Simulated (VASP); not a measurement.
**VASP 6.6.1 run: LuP**

INCAR

```
LASPH = .TRUE.
ISMEAR = -1
LREAL = .FALSE.
SIGMA = 0.02
NELECT = 11
NSW = 30
NELM = 100
IBRION = 2
LCHARG = .FALSE.
EDIFF = 1E-7
ENCUT = 600
ISIF = 3
GGA = PE
EDIFFG = -5E-3
NBANDS = 14
PREC = Accurate
LWAVE = .FALSE.
```

KPOINTS

```
KPOINTS created by Atomic Simulation Environment
0
Gamma
6 6 6
0 0 0
```

POSCAR

```
Lu P
 1.0000000000000000
     0.0000000000000000    3.0572040000000000    3.0572040000000000
     3.0572040000000000    0.0000000000000000    3.0572040000000000
     3.0572040000000000    3.0572040000000000    0.0000000000000000
 Lu  P
   1   1
Cartesian
  0.0000000000000000  0.0000000000000000  0.0000000000000000
  3.0572040000000000  3.0572040000000000  3.0572040000000000
```

The recommended PBE PAW datasets give the neutral cell 14 valence electrons.

Command

```
mpirun -np 1 vasp_std
```

OSZICAR

```
N       E                     dE             d eps       ncg     rms          rms(c)
DAV:   1     0.235358484977E+02    0.23536E+02   -0.50948E+03   672   0.769E+02
DAV:   2    -0.138259893461E+02   -0.37362E+02   -0.36037E+02   802   0.326E+02
DAV:   3    -0.153065429804E+02   -0.14806E+01   -0.14554E+01   680   0.380E+01
DAV:   4    -0.153216775295E+02   -0.15135E-01   -0.15114E-01   660   0.274E+00
DAV:   5    -0.153219244279E+02   -0.24690E-03   -0.24684E-03   634   0.345E-01    0.903E+00
DAV:   6    -0.162641796508E+02   -0.94226E+00   -0.25715E+00   732   0.690E+00    0.345E+00
DAV:   7    -0.162768075932E+02   -0.12628E-01   -0.18273E-01   746   0.292E+00    0.209E+00
DAV:   8    -0.162975641990E+02   -0.20757E-01   -0.36567E-02   666   0.139E+00    0.428E-01
DAV:   9    -0.162994036392E+02   -0.18394E-02   -0.27313E-03   780   0.360E-01    0.136E-01
DAV:  10    -0.162997336536E+02   -0.33001E-03   -0.99838E-04   758   0.221E-01    0.598E-02
...
DAV:   5    -0.315697095101E+02    0.11990E-06   -0.11368E-07   372   0.617E-03    0.240E-03
DAV:   6    -0.315697094416E+02    0.68481E-07   -0.73557E-08   282   0.415E-03
  19 F= -.31569709E+02 E0= -.31568812E+02  d E =-.397700E-03
       N       E                     dE             d eps       ncg     rms          rms(c)
DAV:   1    -0.315697199646E+02   -0.10455E-04   -0.15082E-04   488   0.282E-01    0.482E-02
DAV:   2    -0.315697157187E+02    0.42459E-05   -0.55682E-06   732   0.424E-02    0.227E-02
DAV:   3    -0.315697138822E+02    0.18365E-05   -0.26753E-06   672   0.374E-02    0.603E-03
DAV:   4    -0.315697137139E+02    0.16836E-06   -0.12007E-07   362   0.488E-03    0.464E-04
DAV:   5    -0.315697137115E+02    0.23906E-08   -0.20019E-08   242   0.233E-03
  20 F= -.31569714E+02 E0= -.31568812E+02  d E =-.401970E-03
```

Standard output (part)

```
POSCAR found type information on POSCAR LuP
 POSCAR found :  2 types and       2 ions
 LDA part: xc-table for (Slater+PW92), standard interpolation
 POSCAR, INCAR and KPOINTS ok, starting setup
 WAVECAR not read
 entering main loop
 the old and the new charge density differ
    0.903E+00
 curvature:   0.00 expect dE= 0.000E+00 dE for cont linesearch  0.000E+00
 search vector abs. value=  0.282E+02
 bond charge predicted
 trial-energy change:    6.686136  1 .order   34.629629  -28.224480   97.483738
 bond charge predicted
 curvature:  -0.11 expect dE=-0.274E+01 dE for cont linesearch -0.274E+01
 ZBRENT: interpolating
 opt :   0.3889  next Energy=   -25.004531 (dE=-0.870E+01)
 bond charge predicted
 the old and the new charge density differ
    0.672E+00
 the old and the new charge density differ
    0.300E-02
 curvature:  -0.09 expect dE=-0.129E+01 dE for cont linesearch -0.129E+01
 ZBRENT: bisectioning
 opt :   0.6945  next Energy=   -31.928319 (dE=-0.156E+02)
 bond charge predicted
 the old and the new charge density differ
    0.132E+00
 the old and the new charge density differ
    0.680E-03
 curvature:  -0.31 expect dE=-0.125E+00 dE for cont linesearch -0.125E+00
 ZBRENT: interpolating
 opt :   0.6510  next Energy=   -31.588119 (dE=-0.153E+02)
 bond charge predicted
 curvature:  -0.18 expect dE=-0.416E-01 dE for cont linesearch -0.416E-01
 ZBRENT: interpolating
 opt :   0.6697  next Energy=   -31.553875 (dE=-0.153E+02)
 bond charge predicted
...
```

It converged. Results: relaxed cell vector lengths 2.939, 2.939, 2.939 Å; relaxed cell volume 17.96 Å³.

| ionic step | ΔE (meV/atom) | volume (Å³) | largest force (eV/Å) | pressure (GPa) | electronic steps |
| --- | --- | --- | --- | --- | --- |
| 1 | 0.0 | 57.15 | 0.000 | -55.37 | 15 |
| 2 | 3343.1 | 8.20 | 0.000 | 1332.03 | 13 |
| 3 | -3274.2 | 40.70 | 0.000 | -72.25 | 23 |
| 4 | -5554.0 | 30.90 | 0.000 | -73.65 | 13 |
| 5 | -7607.5 | 17.12 | 0.000 | 22.06 | 13 |
| 6 | -7615.2 | 18.76 | 0.000 | -15.16 | 9 |
| 7 | -7634.7 | 18.05 | 0.000 | -1.89 | 10 |
| 14 | -7634.7 | 18.03 | 0.000 | -1.63 | 2 |
| 15 | -7634.8 | 18.03 | 0.000 | -1.55 | 4 |
| 16 | -7634.8 | 18.03 | 0.000 | -1.44 | 4 |
| 17 | -7634.8 | 18.02 | 0.000 | -1.22 | 5 |
| 18 | -7634.9 | 17.99 | 0.000 | -0.76 | 5 |
| 19 | -7634.9 | 17.95 | 0.000 | 0.18 | 6 |
| 20 | -7634.9 | 17.96 | 0.000 | 0.01 | 5 |

Why shouldn't this run be trusted?

Wrong number of electrons. On sound settings the PBE relaxation ends at 42.49 Å³.

The VASP run behind this (2 atoms in its input) took 5 min of wall time on one MPI rank of Intel Xeon Platinum 8488C. The host was shared with other jobs.
